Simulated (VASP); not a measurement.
# Settings for C₂H₄O₂: constrained molecular dynamics

C₂H₄O₂, molecule in box, 8 atoms in the cell. PBE, constrained or biased molecular dynamics; PAW potentials O, C, H (PBE set). VASP 6.6.1.

Wanted: energy drift within 1 meV/atom/ps; energy fluctuation within 1 meV/atom.

Held coordinates: all bonds to hydrogen; Forces: trained on the fly.

POSCAR:
```
H2CO
   1.00000000000000
     9.0000000000000000    0.0000000000000000    0.0000000000000000
     0.0000000000000000    8.5000000000000000    0.0000000000000000
     0.0000000000000000    0.0000000000000000    9.0000000000000000
  O               C               H
     2     2     4
Direct
     0.4083318771667232    0.2467143413439908    0.5590169196276650
     0.6540438239181617    0.4190347492287256    0.6020483842891011
     0.3890452686414363    0.3766577938213160    0.6144791523808645
     0.5173477006930971    0.4850487371483884    0.6445589320946564
     0.2759721254102658    0.4196716340035009    0.6448645576942342
     0.4959882452308897    0.5974152334786642    0.5853707249611433
     0.5159223500453246    0.5144266961069390    0.7647851642008646
     0.6291274442952766    0.3146019259773546    0.5618267046144122
```

The series start from Time step (fs): 1; SHAKETOL: 1e-6. Each series keeps the choices made before it, and each single choice may use up half of a tolerance.

## Time step (fs)

| Time step (fs) | Energy drift (meV/atom/ps) | Energy fluctuation (meV/atom) | Time (s) |
|---|---|---|---|
| 4 | 0.0 | 0.7 | 3.0 |
| 3 | 0.0 | 0.4 | 3.4 |
| 2 | 0.0 | 0.2 | 4.9 |
| 1.5 | 0.0 | 0.1 | 5.9 |
| 1 | 0.0 | 0.0 | 9.7 |
| 0.5 (reference) | 0.0 | 0.0 | 17 |

## SHAKETOL

| SHAKETOL | Energy drift (meV/atom/ps) | Energy fluctuation (meV/atom) | Time (s) |
|---|---|---|---|
| 0.01 | -1.4 | 4.2 | 3.6 |
| 0.001 | -0.6 | 1.8 | 3.5 |
| 0.0001 | -0.1 | 0.4 | 3.9 |
| 1e-5 | 0.0 | 0.4 | 3.7 |
| 1e-6 | 0.0 | 0.4 | 3.4 |
| 1e-8 (reference) | 0.0 | 0.4 | 3.8 |

## Question

The rows run from the loosest to the tightest. For each series: choose the loosest value from which every tighter one stays within half of the tolerance.

## Answer

- Time step (fs): 3
- SHAKETOL: 0.0001

## All choices together

| Input | Energy drift (meV/atom/ps) | Energy fluctuation (meV/atom) | Time (s) |
|---|---|---|---|
| no constraints at a long step (naive) | no result | no result | 0.8 |
| chosen settings | -0.1 | 0.4 | 3.9 |
| reference settings throughout | 0.0 | 0.0 | 18 |

The tolerance is met.

## The input

INCAR:
```
SYSTEM = H2CO
  PREC = Normal
  ENCUT = 400
  ISYM = 0
  ISMEAR = 0
  SIGMA = 0.05
  LWAVE = .FALSE.
  LCHARG = .FALSE.
  ML_LMLFF = .TRUE.
  ML_MODE = run
  NWRITE = 0
  IBRION = 0
  ISIF = 2
  TEBEG = 300
  POTIM = 3.0
  RANDOM_SEED = 247042 0 0
  MDALGO = 1
  ANDERSEN_PROB = 0.0
  SHAKETOL = 1E-4
  NSW = 3330
  ML_OUTBLOCK = 10
```

KPOINTS:
```
k-points
0
Gamma
  1 1 1
```

ICONST:
```
R 2 8 0
R 3 5 0
R 4 6 0
R 4 7 0
```

Commands:
```
cat potpaw_PBE.64/O/POTCAR potpaw_PBE.64/C/POTCAR potpaw_PBE.64/H/POTCAR > POTCAR
cp ../ML_FF ML_FF
cp ../POSCAR.min POSCAR
mpirun -np 4 vasp_gam > vasp.out
```

Limits: ML_FF is the force field of an earlier training run on this subject; POSCAR.min is its relaxed minimum; forces come from a force field fitted to DFT on this subject alone.

The chosen input took VASP 6.6.1 3.9 s on 4 cores (AMD EPYC 9R45 (Zen 5)), a shared host.
